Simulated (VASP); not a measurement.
**MoSe$_{2}$ (relaxed from the layer:2H-MoS2 structure): computed properties**

All values below come from r2SCAN meta-GGA, VASP's PBE PAW potentials (set 64) (plane waves; VASP).

```
Item                                                                                                Value
---------------------------------------------  ----------------------------------------------------------
space group                                                                                   P-6m2 (187)
cell                                           a = b = 3.321 Å, c = 19.276 Å, α = β = 90.00°, γ = 120.00°
band gap (over mesh and band path)                                                                1.52 eV
smallest direct gap (over mesh and band path)                                                     1.52 eV
band-edge character                                                                        direct, K to K
```

```yaml
crystal:
  lattice:
    - [3.32087, 0.00000, 0.00000]
    - [-1.66044, 2.87596, 0.00000]
    - [0.00000, 0.00000, 19.27610]
  atoms:
    - { symbol: Mo, position: [0.66667, 0.33333, 0.50000] }
    - { symbol: Se, position: [0.33333, 0.66667, 0.41409] }
    - { symbol: Se, position: [0.33333, 0.66667, 0.58591] }
```

The cell holds vacuum, so volume and density refer to the whole cell. The cell holds a wide vacuum, so values per volume refer to the whole cell.

The cell is a sheet with vacuum, built from a generated structure.
